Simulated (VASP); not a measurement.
# ScHg (Pm-3m) in VASP: further runs

The runs below take ScHg through single point, with PBEsol.

Program: VASP 6.6.1. These are calculated values, not measurements. Logs are shortened: lines on timing, memory, paths and dates and some standing lists are left out, and cuts for length are marked.

### Step 1. The crystal as given

It takes space group Pm-3m (No. 221, cubic). Conventional cell: a = 3.109 Å, b = 3.109 Å, c = 3.109 Å, α = 90.00°, β = 90.00°, γ = 90.00°. Sc (site symmetry m-3m) has 8 Hg at 2.69 Å as nearest neighbours. Hg (site symmetry m-3m) is surrounded by 8 Sc at 2.69 Å.

The cell was built by a generator and needn't be a form met in nature.

### Step 2. Single point, PBEsol

Input file INCAR:

```
SYSTEM = ScHg
  PREC = Accurate
  ENCUT = 520
  EDIFF = 1E-7
  ISMEAR = 1
  SIGMA = 0.05
  LREAL = .False.
  LASPH = .True.
  NELM = 100
  ALGO = Normal
  ISIF = 2
  LWAVE = .False.
  LCHARG = .False.
  GGA = PS
  NBANDS = 18
```

Input file KPOINTS:

```
regular mesh
0
Gamma
  7 7 7
  0 0 0
```

Input file POSCAR:

```
ScHg
1.0
    3.1092230842      0.0000000000      0.0000000000
    0.0000000000      3.1092230842      0.0000000000
    0.0000000000      0.0000000000      3.1092230842
Sc Hg
1 1
Direct
    0.0000000000      0.0000000000      0.0000000000
    0.5000000000      0.5000000000      0.5000000000
```

Potentials or basis: VASP PAW PBE potentials, release 64 (Sc_sv, Hg).

On the command line:

```bash
> cat potpaw_PBE.64/Sc_sv/POTCAR potpaw_PBE.64/Hg/POTCAR > POTCAR
> mpirun -np 1 vasp_std > vasp.out
```

OUTCAR:

```text
SYSTEM = ScHg
   PREC = Accurate
   ENCUT = 520
   EDIFF = 1E-7
   ISMEAR = 1
   LREAL = .False.
   LASPH = .True.
   NELM = 100
   ISIF = 2
   GGA = PS

 ion  position               nearest neighbor table
   1  0.000  0.000  0.000-   2 2.69   2 2.69   2 2.69   2 2.69   2 2.69   2 2.69   2 2.69   2 2.69

   2  0.500  0.500  0.500-   1 2.69   1 2.69   1 2.69   1 2.69   1 2.69   1 2.69   1 2.69   1 2.69

  LATTYP: Found a simple cubic cell.
 ALAT       =     3.1092230842

  Lattice vectors:

 A1 = (   3.1092230842,   0.0000000000,   0.0000000000)
 A2 = (   0.0000000000,   3.1092230842,   0.0000000000)
 A3 = (   0.0000000000,   0.0000000000,   3.1092230842)

Analysis of symmetry for initial positions (statically):
=====================================================================
 Subroutine PRICEL returns:
 Original cell was already a primitive cell.

 Routine SETGRP: Setting up the symmetry group for a
 simple cubic supercell.

 Subroutine GETGRP returns: Found 48 space group operations
 (whereof 48 operations were pure point group operations)
 out of a pool of 48 trial point group operations.

The static configuration has the point symmetry O_h .

Analysis of symmetry for dynamics (positions and initial velocities):
=====================================================================
 Subroutine PRICEL returns:
 Original cell was already a primitive cell.

 Routine SETGRP: Setting up the symmetry group for a
 simple cubic supercell.

 Subroutine GETGRP returns: Found 48 space group operations
 (whereof 48 operations were pure point group operations)
 out of a pool of 48 trial point group operations.

The dynamic configuration has the point symmetry O_h .

 Subroutine INISYM returns: Found 48 space group operations
 (whereof 48 operations are pure point group operations),
 and found     1 'primitive' translations

----------------------------------------------------------------------------------------

                                     Primitive cell

  volume of cell :      30.0577

  direct lattice vectors                    reciprocal lattice vectors
     3.109223084  0.000000000  0.000000000     0.321623754  0.000000000  0.000000000
     0.000000000  3.109223084  0.000000000     0.000000000  0.321623754  0.000000000
     0.000000000  0.000000000  3.109223084     0.000000000  0.000000000  0.321623754

  length of vectors
     3.109223084  3.109223084  3.109223084     0.321623754  0.321623754  0.321623754

  position of ions in fractional coordinates (direct lattice)
     0.000000000  0.000000000  0.000000000
     0.500000000  0.500000000  0.500000000

  ion indices of the primitive-cell ions
   primitive index   ion index
                 1           1
                 2           2

----------------------------------------------------------------------------------------

 KPOINTS: regular mesh

Automatic generation of k-mesh.
 Grid dimensions read from file:
 generate k-points for:    7    7    7

 Generating k-lattice:

  Cartesian coordinates                     Fractional coordinates (reciprocal lattice)
     0.045946251  0.000000000  0.000000000     0.142857143  0.000000000  0.000000000
     0.000000000  0.045946251  0.000000000     0.000000000  0.142857143  0.000000000
     0.000000000  0.000000000  0.045946251     0.000000000  0.000000000  0.142857143

  Length of vectors
     0.045946251  0.045946251  0.045946251

  Shift w.r.t. Gamma in fractional coordinates (k-lattice)
     0.000000000  0.000000000  0.000000000

 Subroutine IBZKPT returns following result:
 ===========================================

 Found     20 irreducible k-points:

 Following reciprocal coordinates:
            Coordinates               Weight
  0.000000  0.000000  0.000000      1.000000
  0.142857  0.000000  0.000000      6.000000
  0.285714  0.000000  0.000000      6.000000
  0.428571  0.000000  0.000000      6.000000
  0.142857  0.142857  0.000000     12.000000
  0.285714  0.142857  0.000000     24.000000
[... 12 lines left out ...]
  0.428571  0.428571  0.285714     24.000000
  0.428571  0.428571  0.428571      8.000000
   k-points           NKPTS =     20   k-points in BZ     NKDIM =     20   number of bands    NBANDS=     18
   number of dos      NEDOS =    301   number of ions     NIONS =      2
   total plane-waves  NPLWV =  13824
   dimension x,y,z NGX =    24 NGY =   24 NGZ =   24
   dimension x,y,z NGXF=    48 NGYF=   48 NGZF=   48
   ions per type =               1   1
   NGX,Y,Z   is equivalent  to a cutoff of  12.83, 12.83, 12.83 a.u.
   NGXF,Y,Z  is equivalent  to a cutoff of  25.66, 25.66, 25.66 a.u.
 SYSTEM =  ScHg
   PREC   = accura    normal or accurate (medium, high low for compatibility)
   ISTART =      0    job   : 0-new  1-cont  2-samecut
   ICHARG =      2    charge: 1-file 2-atom 10-const
   ISPIN  =      1    spin polarized calculation?
   LNONCOLLINEAR =      F non collinear calculations
   LSORBIT =      F    spin-orbit coupling
   LASPH  =      T    aspherical Exc in radial PAW
   ENCUT  =  520.0 eV  38.22 Ry    6.18 a.u.   5.78  5.78  5.78*2*pi/ulx,y,z
   NELM   =    100;   NELMIN=  2; NELMDL= -5     # of ELM steps
   EDIFF  = 0.1E-06   stopping-criterion for ELM
   LREAL  =      F    real-space projection
   EDIFFG = 0.1E-05   stopping-criterion for IOM
   NSW    =      0    number of steps for IOM
   IBRION =     -1    ionic relax: 0-MD 1-quasi-New 2-CG
   NFREE  =      0    steps in history (QN), initial steepest desc. (CG)
   ISIF   =      2    stress and relaxation
   ISYM   =      2    0-nonsym 1-usesym 2-fastsym
   POTIM  = 0.5000    time-step for ionic-motion
   TEBEG  =    0.0;   TEEND  =   0.0 temperature during run
   PSTRESS=    0.0 pullay stress
   NELECT =      23.0000    total number of electrons
   NUPDOWN=      -1.0000    fix difference up-down
   EMIN   =  10.00;   EMAX   =-10.00  energy-range for DOS
   EFERMI =   0.00;   METHOD = LEGACY
   ISMEAR =     1;   SIGMA  =   0.05  broadening in eV -4-tet -1-fermi 0-gaus
   EFERMI_NEDOS =   21; number of points for ismear=-14 and -15
   IALGO  =     38    algorithm
   IMIX   =      4    mixing-type and parameters
     AMIX     =   0.40;   BMIX     =  1.00
     AMIX_MAG =   1.60;   BMIX_MAG =  1.00
  volume/ion in A,a.u.               =      15.03       101.42
  Fermi-wavevector in a.u.,A,eV,Ry     =   1.497381  2.829639 30.506288  2.242149
  Thomas-Fermi vector in A             =   2.609276
   LORBIT       =      0    0 simple, 1 ext, 2 COOP (PROOUT), +10 PAW based schemes
   GGA     = PS    functional components
   LHFCALC =     F    Hartree Fock is set to
   AEXX    =    0.0000 exact exchange contribution
   IVDW    =     0    specifies the selected vdW correction
   LEPSILON=     F    determine dielectric tensor
   LRPA    =     F    only Hartree local field effects (RPA)
 non-spin polarized calculation
 Methfessel and Paxton  Order N= 1 SIGMA  =   0.05
  energy-cutoff  :      520.00
  volume of cell :       30.06
 maximum number of plane-waves:       819
 NGX is ok and might be reduce to    24
   NGX = 11   NGY = 11   NGZ = 11

 number of electron      22.9999988 magnetization

 Free energy of the ion-electron system (eV)
  ---------------------------------------------------
  ext. energy  EPLUGINS =         0.00000000
  ---------------------------------------------------
  free energy    TOTEN  =        -6.57930771 eV

  energy without entropy =       -6.57883086  energy(sigma->0) =       -6.57914876

 E-fermi :   7.3647     XC(G=0): -12.9655

 val. band max:        7.3470109431   @ k =   0.2857   0.0000   0.0000
 cond. band min:       7.4234306245   @ k =   0.2857   0.2857   0.0000
 fundamental gap:      0.0764196814
 Fermi energy:         7.3646644547

 k-point     1 :       0.0000    0.0000    0.0000
  band No.  band energies     occupation
      1     -41.4399      2.00000
      2     -20.1078      2.00000
      3     -20.1078      2.00000
      4     -20.1078      2.00000
      5      -3.2056      2.00000
      6      -2.4686      2.00000
[... 10 lines left out ...]
     17      14.1200      0.00000
     18      14.1200      0.00000

 k-point     2 :       0.1429    0.0000    0.0000
  band No.  band energies     occupation
      1     -41.4306      2.00000
      2     -20.2013      2.00000
      3     -20.1045      2.00000
      4     -20.1045      2.00000
      5      -2.8056      2.00000
      6      -2.3905      2.00000
[... 10 lines left out ...]
     17      15.5142      0.00000
     18      15.5142      0.00000

 k-point     3 :       0.2857    0.0000    0.0000
  band No.  band energies     occupation
      1     -41.4096      2.00000
      2     -20.4058      2.00000
      3     -20.0970      2.00000
      4     -20.0970      2.00000
      5      -2.2063      2.00000
      6      -2.1448      2.00000
[... 10 lines left out ...]
     17      18.0814      0.00000
     18      18.0814      0.00000

 k-point     4 :       0.4286    0.0000    0.0000
  band No.  band energies     occupation
      1     -41.3926      2.00000
      2     -20.5645      2.00000
      3     -20.0911      2.00000
      4     -20.0911      2.00000
      5      -2.0482      2.00000
      6      -1.7767      2.00000
[... 291 lines left out ...]
      4     -20.3023      2.00000
      5      -1.7953      2.00000
      6      -1.4207      2.00000
[... 10 lines left out ...]
     17      13.6495      0.00000
     18      16.9568      0.00000

 k-point    19 :       0.4286    0.4286    0.2857
  band No.  band energies     occupation
      1     -41.3293      2.00000
      2     -20.4466      2.00000
      3     -20.4452      2.00000
      4     -20.2988      2.00000
      5      -1.8465      2.00000
      6      -1.4989      2.00000
[... 10 lines left out ...]
     17      13.6450      0.00000
     18      16.6500      0.00000

 k-point    20 :       0.4286    0.4286    0.4286
  band No.  band energies     occupation
      1     -41.3147      2.00000
      2     -20.4407      2.00000
      3     -20.4407      2.00000
      4     -20.4362      2.00000
      5      -1.6820      2.00000
      6      -1.5776      2.00000
[... 10 lines left out ...]
     17      15.4440      0.00000
     18      15.4440      0.00000

------------------------ aborting loop because EDIFF is reached ----------------------------------------

  FORCE on cell =-STRESS in cart. coord.  units (eV):
  Direction    XX          YY          ZZ          XY          YZ          ZX
  --------------------------------------------------------------------------------------
  -------------------------------------------------------------------------------------
  Total       11.6005282     11.6005282     11.6005282     -0.0000000     -0.0000000     -0.0000000
  in kB      618.3476222    618.3476222    618.3476222     -0.0000000     -0.0000000     -0.0000000
  external PRESSURE =     618.3476222 kB  Pullay stress =       0.0000000 kB

 VOLUME and BASIS-vectors are now :
 -----------------------------------------------------------------------------
  energy-cutoff  :      520.00
  volume of cell :       30.06
      direct lattice vectors                 reciprocal lattice vectors
     3.109223084  0.000000000  0.000000000     0.321623754  0.000000000  0.000000000
     0.000000000  3.109223084  0.000000000     0.000000000  0.321623754  0.000000000
     0.000000000  0.000000000  3.109223084     0.000000000  0.000000000  0.321623754

 POSITION                                       TOTAL-FORCE (eV/Angst)
 -----------------------------------------------------------------------------------
      0.00000      0.00000      0.00000         0.000000      0.000000      0.000000
      1.55461      1.55461      1.55461         0.000000      0.000000      0.000000
 -----------------------------------------------------------------------------------
    total drift:                                0.000000      0.000000     -0.000000

  FREE ENERGIE OF THE ION-ELECTRON SYSTEM (eV)
  ---------------------------------------------------
  free  energy   TOTEN  =        -6.5793077142 eV

  energy  without entropy=       -6.5788308595  energy(sigma->0) =       -6.57914876
```

Run time: 6.7 s. Hardware: 1 thread of AMD EPYC 9R45 (Zen 5), shared host; peak memory 0.11 GiB.

What came out:

| Property | Result |
| --- | --- |
| Free energy | -6.5793 eV |
| Pressure | 61.8 GPa |
| Band gap on the k mesh | none (metal or under the smearing width) |

Caveat: the pressure on the cell as given is tens of GPa; the PAW data sets were made with another functional, which shifts forces and pressure a little. Spin-orbit coupling is left out, which matters for the levels of Hg.

### Step 3. Single point, PBEsol

This run uses another cell than the first one, of 16.21 Å³/atom, 1.079 times its volume.

Input file INCAR:

```
PREC = Accurate
ENCUT = 520
EDIFF = 1E-6
ISMEAR = 1
SIGMA = 0.05
LREAL = F
LASPH = T
NELM = 60
ALGO = Normal
ISIF = 2
LWAVE = F
LCHARG = F
GGA = PS
NBANDS = 18
```

Input file KPOINTS:

```
regular mesh
0
Gamma
  7 7 7
```

Input file POSCAR:

```
ScHg
1.0
    3.1886200875      0.0000000000      0.0000000000
    0.0000000000      3.1886200875      0.0000000000
    0.0000000000      0.0000000000      3.1886200875
Sc Hg
1 1
Direct
    0.0000000000      0.0000000000      0.0000000000
    0.5000000000      0.5000000000      0.5000000000
```

Potentials or basis: VASP PAW PBE potentials, release 64 (Sc_sv, Hg).

On the command line:

```bash
> cat potpaw_PBE.64/Sc_sv/POTCAR potpaw_PBE.64/Hg/POTCAR > POTCAR
> mpirun -np 1 vasp_std > vasp.out
```

Run time: 6.3 s. Hardware: 1 thread of AMD EPYC 9R45 (Zen 5), shared host; peak memory 0.11 GiB.

It converged, with:

| Item | Value |
| --- | --- |
| Free energy | -7.3308 eV |
| Pressure | 40.6 GPa |
| Band gap on the k mesh | none (metal or under the smearing width) |

Levels at points of the mesh, in eV from the Fermi level:
```tsv
k point	band 8	band 9	band 10	band 11	band 12	band 13	band 14	band 15	band 16	band 17
(0.00, 0.00, 0.00)	-7.79	-7.79	-7.79	0.52	0.52	3.49	3.49	3.49	6.25	6.25
```

Caveat: the pressure on the cell as given is tens of GPa; the PAW data sets were made with another functional, which shifts forces and pressure a little.

### Step 4. Single point, PBEsol

This run uses another cell than the first one, of 17.80 Å³/atom, 1.185 times its volume.

Input file INCAR:

```
PREC     = Accurate       # precision mode
ENCUT    = 520            # plane-wave cutoff, eV
EDIFF    = 1E-7           # SCF threshold, eV
ISMEAR   = 1              # smearing method
SIGMA    = 0.05           # smearing width, eV
LREAL    = F              # projectors in reciprocal space
LASPH    = T              # aspherical terms in the spheres
NELM     = 100            # most SCF steps
ALGO     = Normal         # electronic algorithm
ISIF     = 2              # what is computed and relaxed
LWAVE    = F              # write WAVECAR
LCHARG   = F              # write CHGCAR
GGA      = PS             # functional
NBANDS   = 18             # bands
```

KPOINTS is that of step 3.

Input file POSCAR:

```
ScHg
1.0
    3.2897997797      0.0000000000      0.0000000000
    0.0000000000      3.2897997797      0.0000000000
    0.0000000000      0.0000000000      3.2897997797
Sc Hg
1 1
Direct
    0.0000000000      0.0000000000      0.0000000000
    0.5000000000      0.5000000000      0.5000000000
```

On the command line:

```bash
> cat potpaw_PBE.64/Sc_sv/POTCAR potpaw_PBE.64/Hg/POTCAR > POTCAR
> mpirun -np 1 vasp_std > vasp.out
```

Run time: 7.4 s. Hardware: 1 thread of AMD EPYC 9R45 (Zen 5), shared host; peak memory 0.11 GiB.

The run converged. Its results:

```yaml
Free_energy: -7.9241 eV
Pressure: 20.5 GPa
Band_gap_on_the_k_mesh: none (metal or under the smearing width)
```

Levels at points of the mesh, in eV from the Fermi level:
| k point | band 9 | band 10 | band 11 | band 12 | band 13 | band 14 | band 15 | band 16 |
| --- | --- | --- | --- | --- | --- | --- | --- | --- |
| (0.00, 0.00, 0.00) | -7.61 | -7.61 | 0.38 | 0.38 | 3.03 | 3.03 | 3.03 | 5.66 |

Caveat: so large a pressure means that the cell lies far from this level's equilibrium, or that cutoff or potentials fall short; the potentials were made for another functional, which shifts forces and pressure. Spin-orbit coupling is left out, which matters for the levels of Hg.

### Step 5. Overview

```csv
cell,gap on the mesh (eV),pressure (GPa)
"Pm-3m, 15.03 Å³/atom",none,61.8
"Pm-3m, 16.21 Å³/atom",none,40.6
"Pm-3m, 17.8 Å³/atom",none,20.5
```

Alike in all rows: task single point; level PBEsol; potentials or basis VASP PAW PBE potentials, release 64 (Sc_sv, Hg); no spin polarisation; k mesh 7 × 7 × 7; cutoff (eV) 520; smearing methfessel-paxton 0.05 eV.

Every run on the cell as given and a fine mesh finds a metal.

Caveats: the pressure on the cell as given is tens of GPa (some runs); the PAW data sets were made with another functional, which shifts forces and pressure a little (some runs); so large a pressure means that the cell lies far from this level's equilibrium, or that cutoff or potentials fall short (some runs); the potentials were made for another functional, which shifts forces and pressure (some runs).

Total energies depend on the potentials used, so only differences within one code and one set of settings carry meaning.
